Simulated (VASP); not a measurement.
A run of VASP 6.6.1 is set up as follows.

The input INCAR:

```
SYSTEM = DyC3
ALGO = Normal ; EDIFF = 1E-7
EDIFFG = -0.08 ; ENCUT = 600
GGA = PE ; GGA_COMPAT = .False.
IBRION = 2 ; ISIF = 3
ISMEAR = 0 ; LASPH = .True.
LCHARG = .False. ; LMAXMIX = 6
LREAL = .False. ; LWAVE = .False.
NELM = 200 ; NELMIN = 4
NSW = 36 ; PREC = Accurate
SIGMA = 0.2
```

KPOINTS

```
k-points
0
Gamma
  6 6 4
  0 0 0
```

File POSCAR:

```
DyC3
1.0
    3.8374707300      0.0000000000      0.0000000000
   -1.9187353700      3.3233471400      0.0000000000
    0.0000000000      0.0000000000      4.9292709100
Dy C
1 3
Direct
    0.0000000000      0.0000000000      0.0000000000
    0.3333333300      0.6666666700      0.5000000000
    0.6666666700      0.3333333300      0.5000000000
    0.0000000000      0.0000000000      0.5000000000
```

Potentials or basis: VASP PAW PBE potentials, release 64 (Dy_3, C), 4f in core.

Command:

```bash
$ cat potpaw_PBE.64/Dy_3/POTCAR potpaw_PBE.64/C/POTCAR > POTCAR
$ mpirun -np 1 vasp_std > vasp.out
```

(1) Predict the space group after relaxing (to 0.1 Å).

(2) Predict the band gap on the k mesh.

(3) Estimate the relaxed cell.

Results:

(1) P6/mmm (No. 191).

(2) zero (an odd number of electrons rules out a gap without spin polarisation).

(3) a = 3.449 Å, b = 3.449 Å, c = 4.483 Å, α = 90.00°, β = 90.00°, γ = 120.00°.

Caveat: spin-orbit coupling is left out, which moves the levels of the heavy elements; the 4f electrons are frozen in the core, so they carry no moment and show no levels.

Run time: the PBE cell relaxation behind this (4 atoms in its input) took 48 s of wall time on one MPI rank of Intel Xeon 6975P-C (Granite Rapids). The host was shared with other jobs, which can slow a run.
